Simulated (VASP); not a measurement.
# LiCl (I4/mmm) in VASP: single point with LDA

Aim: the single point of LiCl with LDA.

Program: VASP 6.6.1. These are calculated values, not measurements. Logs are shortened: lines on timing, memory, paths and dates and some standing lists are left out, and cuts for length are marked.

**1. The structure**

Symmetry: I4/mmm, No. 139, tetragonal system. Conventional cell: a = 3.677 Å, b = 3.677 Å, c = 4.834 Å, α = 90.00°, β = 90.00°, γ = 90.00°. Around Cl (site symmetry 4/mmm) lie 6 Li at 2.42 to 2.60 Å. Li (site symmetry 4/mmm) has 6 Cl at 2.42 to 2.60 Å as nearest neighbours.

The cell was built by a generator and needn't be a form met in nature.

**2. Single point, LDA**

Input file INCAR:

```
PREC = Accurate ; ENCUT = 520
EDIFF = 1E-7 ; ISMEAR = 0
SIGMA = 0.01 ; LREAL = False
LASPH = True ; NELM = 60
ALGO = Normal ; ISIF = 2
LWAVE = False ; LCHARG = True
GGA = CA ; LELF = True
LVHAR = True ; NBANDS = 18
```

Input file KPOINTS:

```
Automatic mesh
0
Gamma
  8 8 6
```

Input file POSCAR:

```
LiCl
1.0
    3.6770000000      0.0000000000      0.0000000000
    0.0000000000      3.6770000000      0.0000000000
    0.0000000000      0.0000000000      4.8342360790
Cl Li
2 2
Direct
    0.0000000000      0.0000000000      0.0000000000
    0.5000000000      0.5000000000      0.5000000000
    0.5000000000      0.5000000000      0.0000000000
    0.0000000000      0.0000000000      0.5000000000
```

Potentials or basis: VASP PAW LDA potentials, release 64 (Cl, Li_sv).

On the command line:

```console
cat potpaw_LDA.64/Cl/POTCAR potpaw_LDA.64/Li_sv/POTCAR > POTCAR
mpirun -np 1 vasp_std > vasp.out
```

OUTCAR:

```text
PREC = Accurate
   ENCUT = 520
   EDIFF = 1E-7
   ISMEAR = 0
   LREAL = False
   LASPH = True
   NELM = 60
   ISIF = 2
   GGA = CA

 ion  position               nearest neighbor table
   1  0.000  0.000  0.000-   4 2.42   4 2.42   3 2.60   3 2.60   3 2.60   3 2.60
   2  0.500  0.500  0.500-   3 2.42   3 2.42   4 2.60   4 2.60   4 2.60   4 2.60
   3  0.500  0.500  0.000-   2 2.42   2 2.42   1 2.60   1 2.60   1 2.60   1 2.60
   4  0.000  0.000  0.500-   1 2.42   1 2.42   2 2.60   2 2.60   2 2.60   2 2.60

  LATTYP: Found a simple tetragonal cell.
 ALAT       =     3.6770000000
 C/A-ratio  =     1.3147228934

  Lattice vectors:

 A1 = (   3.6770000000,   0.0000000000,   0.0000000000)
 A2 = (   0.0000000000,   3.6770000000,   0.0000000000)
 A3 = (   0.0000000000,   0.0000000000,   4.8342360790)

Analysis of symmetry for initial positions (statically):
=====================================================================
 Subroutine PRICEL returns following result:

  LATTYP: Found a body centered tetragonal cell.
 ALAT       =     3.6770000000
 C/A-ratio  =     1.3147228934

  Lattice vectors:

 A1 = (  -1.8385000000,  -1.8385000000,  -2.4171180395)
 A2 = (   1.8385000000,   1.8385000000,  -2.4171180395)
 A3 = (   1.8385000000,  -1.8385000000,   2.4171180395)

   2 primitive cells build up your supercell.

 Routine SETGRP: Setting up the symmetry group for a
 simple tetragonal supercell.

 Subroutine GETGRP returns: Found 16 space group operations
 (whereof 16 operations were pure point group operations)
 out of a pool of 16 trial point group operations.

The static configuration has the point symmetry D_4h.

Analysis of symmetry for dynamics (positions and initial velocities):
=====================================================================
 Subroutine PRICEL returns following result:

  LATTYP: Found a body centered tetragonal cell.
 ALAT       =     3.6770000000
 C/A-ratio  =     1.3147228934

  Lattice vectors:

 A1 = (  -1.8385000000,  -1.8385000000,  -2.4171180395)
 A2 = (   1.8385000000,   1.8385000000,  -2.4171180395)
 A3 = (   1.8385000000,  -1.8385000000,   2.4171180395)

   2 primitive cells build up your supercell.

 Routine SETGRP: Setting up the symmetry group for a
 simple tetragonal supercell.

 Subroutine GETGRP returns: Found 16 space group operations
 (whereof 16 operations were pure point group operations)
 out of a pool of 16 trial point group operations.

The dynamic configuration has the point symmetry D_4h.

 Subroutine INISYM returns: Found 16 space group operations
 (whereof 16 operations are pure point group operations),
 and found     2 'primitive' translations

----------------------------------------------------------------------------------------

                                     Primitive cell

  volume of cell :      32.6802

  direct lattice vectors                    reciprocal lattice vectors
    -1.838500000 -1.838500000 -2.417118040    -0.000000000 -0.271960838 -0.206857916
     1.838500000  1.838500000 -2.417118040     0.271960838  0.000000000 -0.206857916
     1.838500000 -1.838500000  2.417118040     0.271960838 -0.271960838  0.000000000

  length of vectors
     3.550017481  3.550017481  3.550017481     0.341691227  0.341691227  0.384610705

  position of ions in fractional coordinates (direct lattice)
     0.000000000  0.000000000  0.000000000
     0.500000000  0.500000000  0.000000000

  ion indices of the primitive-cell ions
   primitive index   ion index
                 1           1
                 2           4

----------------------------------------------------------------------------------------

 KPOINTS: Automatic mesh

Automatic generation of k-mesh.
 Grid dimensions read from file:
 generate k-points for:    8    8    6

 Generating k-lattice:

  Cartesian coordinates                     Fractional coordinates (reciprocal lattice)
     0.033995105  0.000000000  0.000000000     0.125000000  0.000000000  0.000000000
     0.000000000  0.033995105  0.000000000     0.000000000  0.125000000  0.000000000
     0.000000000  0.000000000  0.034476319     0.000000000  0.000000000  0.166666667

  Length of vectors
     0.033995105  0.033995105  0.034476319

  Shift w.r.t. Gamma in fractional coordinates (k-lattice)
     0.000000000  0.000000000  0.000000000

 Subroutine IBZKPT returns following result:
 ===========================================

 Found     60 irreducible k-points:

 Following reciprocal coordinates:
            Coordinates               Weight
  0.000000  0.000000  0.000000      1.000000
  0.125000  0.000000  0.000000      4.000000
  0.250000  0.000000  0.000000      4.000000
  0.375000  0.000000  0.000000      4.000000
  0.500000  0.000000  0.000000      2.000000
  0.125000  0.125000  0.000000      4.000000
[... 16 lines left out ...]
  0.375000  0.125000  0.166667     16.000000
  0.500000  0.125000  0.166667      8.000000
 [... further k-points ...]
   k-points           NKPTS =     60   k-points in BZ     NKDIM =     60   number of bands    NBANDS=     18
   number of dos      NEDOS =    301   number of ions     NIONS =      4
   total plane-waves  NPLWV =  28224
   dimension x,y,z NGX =    28 NGY =   28 NGZ =   36
   dimension x,y,z NGXF=    56 NGYF=   56 NGZF=   72
   ions per type =               2   2
   NGX,Y,Z   is equivalent  to a cutoff of  12.66, 12.66, 12.38 a.u.
   NGXF,Y,Z  is equivalent  to a cutoff of  25.32, 25.32, 24.76 a.u.
 SYSTEM =  unknown system
   PREC   = accura    normal or accurate (medium, high low for compatibility)
   ISTART =      0    job   : 0-new  1-cont  2-samecut
   ICHARG =      2    charge: 1-file 2-atom 10-const
   ISPIN  =      1    spin polarized calculation?
   LNONCOLLINEAR =      F non collinear calculations
   LSORBIT =      F    spin-orbit coupling
   LASPH  =      T    aspherical Exc in radial PAW
   ENCUT  =  520.0 eV  38.22 Ry    6.18 a.u.   6.84  6.84  8.99*2*pi/ulx,y,z
   NELM   =     60;   NELMIN=  2; NELMDL= -5     # of ELM steps
   EDIFF  = 0.1E-06   stopping-criterion for ELM
   LREAL  =      F    real-space projection
   EDIFFG = 0.1E-05   stopping-criterion for IOM
   NSW    =      0    number of steps for IOM
   IBRION =     -1    ionic relax: 0-MD 1-quasi-New 2-CG
   NFREE  =      0    steps in history (QN), initial steepest desc. (CG)
   ISIF   =      2    stress and relaxation
   ISYM   =      2    0-nonsym 1-usesym 2-fastsym
   POTIM  = 0.5000    time-step for ionic-motion
   TEBEG  =    0.0;   TEEND  =   0.0 temperature during run
   PSTRESS=    0.0 pullay stress
   NELECT =      20.0000    total number of electrons
   NUPDOWN=      -1.0000    fix difference up-down
   EMIN   =  10.00;   EMAX   =-10.00  energy-range for DOS
   EFERMI =   0.00;   METHOD = LEGACY
   ISMEAR =     0;   SIGMA  =   0.01  broadening in eV -4-tet -1-fermi 0-gaus
   EFERMI_NEDOS =   21; number of points for ismear=-14 and -15
   IALGO  =     38    algorithm
   IMIX   =      4    mixing-type and parameters
     AMIX     =   0.40;   BMIX     =  1.00
     AMIX_MAG =   1.60;   BMIX_MAG =  1.00
  volume/ion in A,a.u.               =      16.34       110.27
  Fermi-wavevector in a.u.,A,eV,Ry     =   1.103180  2.084708 16.558379  1.217007
  Thomas-Fermi vector in A             =   2.239634
   LORBIT       =      0    0 simple, 1 ext, 2 COOP (PROOUT), +10 PAW based schemes
   GGA     = CA    functional components
   LHFCALC =     F    Hartree Fock is set to
   AEXX    =    0.0000 exact exchange contribution
   IVDW    =     0    specifies the selected vdW correction
   LEPSILON=     F    determine dielectric tensor
   LRPA    =     F    only Hartree local field effects (RPA)
 non-spin polarized calculation
 Gauss-broadening in eV      SIGMA  =   0.01
  energy-cutoff  :      520.00
  volume of cell :       65.36
 maximum number of plane-waves:      1788
 NGX is ok and might be reduce to    28
   NGX = 13   NGY = 13   NGZ = 17

 number of electron      19.9999981 magnetization

 Free energy of the ion-electron system (eV)
  ---------------------------------------------------
  ext. energy  EPLUGINS =         0.00000000
  ---------------------------------------------------
  free energy    TOTEN  =       -16.13296283 eV

  energy without entropy =      -16.13296283  energy(sigma->0) =      -16.13296283

 E-fermi :   0.8317     XC(G=0):  -9.2951

 val. band max:        0.7691769272   @ k =   0.0000   0.0000   0.0000
 cond. band min:       6.8824892963   @ k =   0.0000   0.0000   0.0000
 fundamental gap:      6.1133123691
 Fermi energy:         0.8316991266

 k-point     1 :       0.0000    0.0000    0.0000
  band No.  band energies     occupation
      1     -41.7115      2.00000
      2     -41.7056      2.00000
      3     -12.7495      2.00000
      4     -11.7515      2.00000
      5      -2.4377      2.00000
      6      -0.6698      2.00000
[... 10 lines left out ...]
     17      13.7946      0.00000
     18      14.3420      0.00000

 k-point     2 :       0.1250    0.0000    0.0000
  band No.  band energies     occupation
      1     -41.7111      2.00000
      2     -41.7057      2.00000
      3     -12.6953      2.00000
      4     -11.7655      2.00000
      5      -2.3341      2.00000
      6      -0.8657      2.00000
[... 10 lines left out ...]
     17      12.7541      0.00000
     18      13.4449      0.00000

 k-point     3 :       0.2500    0.0000    0.0000
  band No.  band energies     occupation
      1     -41.7102      2.00000
      2     -41.7060      2.00000
      3     -12.5448      2.00000
      4     -11.8182      2.00000
      5      -2.0337      2.00000
      6      -1.2536      2.00000
[... 10 lines left out ...]
     17      12.2112      0.00000
     18      12.6436      0.00000

 k-point     4 :       0.3750    0.0000    0.0000
  band No.  band energies     occupation
      1     -41.7089      2.00000
      2     -41.7066      2.00000
      3     -12.3331      2.00000
      4     -11.9313      2.00000
      5      -1.5692      2.00000
      6      -1.5041      2.00000
[... 10 lines left out ...]
     17      11.5055      0.00000
     18      11.8112      0.00000

 k-point     5 :       0.5000    0.0000    0.0000
  band No.  band energies     occupation
      1     -41.7076      2.00000
      2     -41.7076      2.00000
      3     -12.1117      2.00000
      4     -12.1117      2.00000
      5      -1.4271      2.00000
      6      -1.4271      2.00000
[... 10 lines left out ...]
     17      11.4294      0.00000
     18      11.4294      0.00000

 k-point     6 :       0.1250    0.1250    0.0000
  band No.  band energies     occupation
      1     -41.7108      2.00000
      2     -41.7057      2.00000
      3     -12.6421      2.00000
      4     -11.7752      2.00000
      5      -2.2335      2.00000
      6      -1.0085      2.00000
[... 307 lines left out ...]
 k-point    21 :       0.1250    0.1250    0.1667
  band No.  band energies     occupation
      1     -41.7105      2.00000
      2     -41.7060      2.00000
      3     -12.5951      2.00000
      4     -11.8474      2.00000
      5      -2.0994      2.00000
      6      -0.9167      2.00000
[... 10 lines left out ...]
     17      12.7672      0.00000
     18      13.0984      0.00000

 k-point    22 :       0.2500    0.1250    0.1667
  band No.  band energies     occupation
      1     -41.7096      2.00000
      2     -41.7062      2.00000
      3     -12.4575      2.00000
      4     -11.8715      2.00000
      5      -1.9652      2.00000
      6      -1.1713      2.00000
[... 10 lines left out ...]
     17      12.3358      0.00000
     18      12.5659      0.00000

 k-point    23 :       0.3750    0.1250    0.1667
  band No.  band energies     occupation
      1     -41.7085      2.00000
      2     -41.7067      2.00000
      3     -12.2692      2.00000
      4     -11.9442      2.00000
      5      -1.9552      2.00000
      6      -1.4424      2.00000
[... 10 lines left out ...]
     17      11.7243      0.00000
     18      12.0699      0.00000

 k-point    24 :       0.5000    0.1250    0.1667
  band No.  band energies     occupation
      1     -41.7075      2.00000
      2     -41.7075      2.00000
      3     -12.0825      2.00000
      4     -12.0825      2.00000
      5      -1.8471      2.00000
      6      -1.8471      2.00000
[... 10 lines left out ...]
     17      11.8846      0.00000
     18      11.8846      0.00000

 [... further k-points ...]

------------------------ aborting loop because EDIFF is reached ----------------------------------------

  FORCE on cell =-STRESS in cart. coord.  units (eV):
  Direction    XX          YY          ZZ          XY          YZ          ZX
  --------------------------------------------------------------------------------------
  -------------------------------------------------------------------------------------
  Total       -1.2266714     -1.2266714     -0.0171501      0.0000000     -0.0000000     -0.0000000
  in kB      -30.0693258    -30.0693258     -0.4203985      0.0000000     -0.0000000     -0.0000000
  external PRESSURE =     -20.1863501 kB  Pullay stress =       0.0000000 kB

 VOLUME and BASIS-vectors are now :
 -----------------------------------------------------------------------------
  energy-cutoff  :      520.00
  volume of cell :       65.36
      direct lattice vectors                 reciprocal lattice vectors
     3.677000000  0.000000000  0.000000000     0.271960838  0.000000000  0.000000000
     0.000000000  3.677000000  0.000000000     0.000000000  0.271960838  0.000000000
     0.000000000  0.000000000  4.834236079     0.000000000  0.000000000  0.206857916

 POSITION                                       TOTAL-FORCE (eV/Angst)
 -----------------------------------------------------------------------------------
      0.00000      0.00000      0.00000         0.000000      0.000000     -0.000000
      1.83850      1.83850      2.41712        -0.000000     -0.000000      0.000000
      1.83850      1.83850      0.00000        -0.000000     -0.000000     -0.000000
      0.00000      0.00000      2.41712         0.000000      0.000000     -0.000000
 -----------------------------------------------------------------------------------
    total drift:                                0.000000      0.000000      0.000000

  FREE ENERGIE OF THE ION-ELECTRON SYSTEM (eV)
  ---------------------------------------------------
  free  energy   TOTEN  =       -16.1329628324 eV

  energy  without entropy=      -16.1329628324  energy(sigma->0) =      -16.13296283
```

Run time: 39 s. Hardware: 1 thread of Intel Xeon Platinum 8259CL at 2.50GHz (Skylake/Cascade Lake), shared host; peak memory 0.18 GiB.

What came out:

```
Free energy            : -16.1330 eV
Band gap on the k mesh : 6.11 eV
```

Levels at points of the mesh, in eV from the valence-band top:
```csv
k point,band 7,band 8,band 9,band 10,band 11,band 12,band 13,band 14
"(0.00, 0.00, 0.00)",-1.44,-0.26,0.00,0.00,6.11,7.59,7.65,11.52
"(0.50, 0.00, 0.00)",-1.77,-1.77,-0.49,-0.49,7.81,7.81,9.87,9.87
"(0.50, 0.50, 0.00)",-1.45,-1.45,-0.94,-0.94,7.73,7.73,8.04,8.04
"(0.00, 0.00, 0.50)",-0.78,-0.78,-0.78,-0.78,8.45,8.45,9.13,9.13
"(0.50, 0.00, 0.50)",-0.44,-0.44,-0.26,-0.26,6.35,6.35,8.85,8.85
"(0.50, 0.50, 0.50)",-2.27,-2.27,-1.37,-1.37,9.67,9.67,10.10,10.10
```

Caveat: the cutoff is under 1.25 times the usual one of these potentials, so pressure, stress and relaxed cells hold a basis-set (Pulay) error.
